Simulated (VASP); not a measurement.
Here is a VASP 6.6.1 calculation.

File INCAR:

```
PREC = Accurate
ENCUT = 520
EDIFF = 1E-7
ISMEAR = -1
SIGMA = 0.05
LREAL = F
LASPH = T
NELM = 100
ALGO = Normal
ISIF = 2
LWAVE = F
LCHARG = F
GGA = PE
NBANDS = 28
```

Contents of KPOINTS:

```
Automatic mesh
0
Gamma
  8 8 8
```

The input POSCAR:

```
InRh2
1.0
    0.0000000000      2.8907046600      2.8907046600
    2.8907046600      0.0000000000      2.8907046600
    2.8907046600      2.8907046600      0.0000000000
In Rh
1 2
Direct
    0.0000000000      0.0000000000      0.0000000000
    0.2500000000      0.2500000000      0.2500000000
    0.7500000000      0.7500000000      0.7500000000
```

Potentials or basis: VASP PAW PBE potentials, release 64 (In_d, Rh_pv).

Run with:

```sh
$ cat potpaw_PBE.64/In_d/POTCAR potpaw_PBE.64/Rh_pv/POTCAR > POTCAR
$ mpirun -np 1 vasp_std > vasp.out
```

(1) Predict the pressure.

(2) Estimate the band gap on the k mesh.

## Answers

(1) 33.0 GPa.

(2) none (metal or under the smearing width).

Caveat: the pressure on the cell as given is tens of GPa.

Run time: the PBE single point behind this (3 atoms in its input) took 84 s on one MPI rank of AMD EPYC 7571. The host was shared with other jobs, which can slow a run.
